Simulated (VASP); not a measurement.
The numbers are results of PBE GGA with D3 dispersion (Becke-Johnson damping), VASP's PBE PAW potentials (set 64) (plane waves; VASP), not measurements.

The input files of a VASP run:

POSCAR:
```
Mg2Sn
1
    0.0000000000     3.3537221789     3.3537221789
    3.3537221789     0.0000000000     3.3537221789
    3.3537221789     3.3537221789    -0.0000000000
Mg Sn
2 1
Direct
  0.2500000000   0.2500000000   0.2500000000
  0.7500000000   0.7500000000   0.7500000000
  1.0000000000   1.0000000000   1.0000000000
```

KPOINTS:
```
Automatic mesh
0
Gamma
9 9 9
0 0 0
```

### INCAR
```
# general
SYSTEM =Mg2Sn
PREC   =Accurate
ENCUT  =520
LREAL  =.False.
LASPH  =.True.

# electronic loop
EDIFF  =1E-7
NELM   =100
ALGO   =Normal
LMAXMIX=4

# smearing
ISMEAR =-5

# functional
GGA    =PE
IVDW   =12

# ions
ISIF   =2

# output
LWAVE  =.False.
LCHARG =.True.
LORBIT =11
NEDOS  =601

# other
LEFG   =.True.
```

POTCAR, in this order: Mg Sn_d (PBE.64 set). Program: vasp_std.

Unless said otherwise, spin-orbit coupling is left out, though it shifts the bands of the heavy elements here.

**Question.** Predict the energy per atom (σ→0), dispersion energy, band gap (on the k-mesh).

**Answer.** 
```
Item                                                         Value
------------------------  ----------------------------------------
energy per atom (σ→0)                               -2.773 eV/atom
dispersion energy                                        -0.908 eV
band gap (on the k-mesh)  none (metal, semimetal or under 0.01 eV)
```

**OSZICAR**
```
...
DAV:   8    -0.740972819850E+01   -0.12751E-02   -0.13635E-02  1060   0.160E+00    0.165E-01
DAV:   9    -0.740996842675E+01   -0.24023E-03   -0.84952E-04  1125   0.428E-01    0.275E-02
DAV:  10    -0.740996210087E+01    0.63259E-05   -0.63027E-05  1016   0.604E-02    0.102E-02
DAV:  11    -0.740996946447E+01   -0.73636E-05   -0.17910E-05  1013   0.335E-02    0.391E-03
DAV:  12    -0.740997076054E+01   -0.12961E-05   -0.10409E-06  1195   0.156E-02    0.115E-03
DAV:  13    -0.740997051002E+01    0.25052E-06   -0.21349E-07   895   0.732E-03    0.326E-04
DAV:  14    -0.740997058855E+01   -0.78530E-07   -0.81144E-09   575   0.995E-04
   1 F= -.83184257E+01 E0= -.83184257E+01  d E =0.000000E+00
```

The compound is Mg2Sn in the antifluorite structure. It was relaxed first.
